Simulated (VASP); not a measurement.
VASP runs on Ga2SrH2 (space group P-3m1) share one base input (PBE GGA, plane waves, VASP's PBE PAW potentials (set 64)) and change the settings named in each case.

File POSCAR:
```
Sr(GaH)2
1
    4.3773600000     0.0000000000     0.0000000000
   -2.1886800000     3.7909050000     0.0000000000
    0.0000000000     0.0000000000     4.7211000000
Sr Ga H
1 2 2
Direct
  0.0000000000   0.0000000000   0.0000000000
  0.3333330000   0.6666670000   0.4632100000
  0.6666670000   0.3333330000   0.5367900000
  0.3333330000   0.6666670000   0.1078300000
  0.6666670000   0.3333330000   0.8921700000
```

### INCAR
```
# general
SYSTEM =Sr(GaH)2
PREC   =Accurate
ENCUT  =400
LREAL  =.False.
LASPH  =.True.

# electronic loop
EDIFF  =1E-6
NELM   =100
ALGO   =Normal
LMAXMIX=4

# smearing
ISMEAR =1
SIGMA  =0.1

# functional
GGA    =PE

# ions
ISIF   =2

# output
LWAVE  =.False.
LCHARG =.False.
```

KPOINTS:
```
Automatic mesh
0
Gamma
7 7 6
0 0 0
```

POTCAR, in this order: Sr_sv Ga_d H (PBE.64 set). Program: vasp_std.

| change | E(σ→0) (eV/atom) | −TS (eV) | irreducible k-points |
|---|---|---|---|
| base run | -3.2494 | -0.0002 | 40 |
| KPOINTS 4×4×3 Monkhorst-Pack mesh | -3.2550 | 0.0003 | 16 |
| KPOINTS 6×6×5 Monkhorst-Pack mesh | -3.2518 | 0.0000 | 54 |
| KPOINTS 7×7×6 Monkhorst-Pack mesh | -3.2494 | -0.0004 | 36 |
| KPOINTS 9×9×8 Monkhorst-Pack mesh | -3.2504 | 0.0001 | 76 |

Left out are runs that ran out of time, are held back, or changed the cell or the kind of run, fixed moments of cells without a moment, rows past the twelfth, gaps on odd meshes, pressures of charged cells and columns that move by less than the noise.

The structure comes from a computed database's Ga2SrH2 entry (P-3m1); how it stands against other phases isn't given here. The cell was not relaxed at this level.
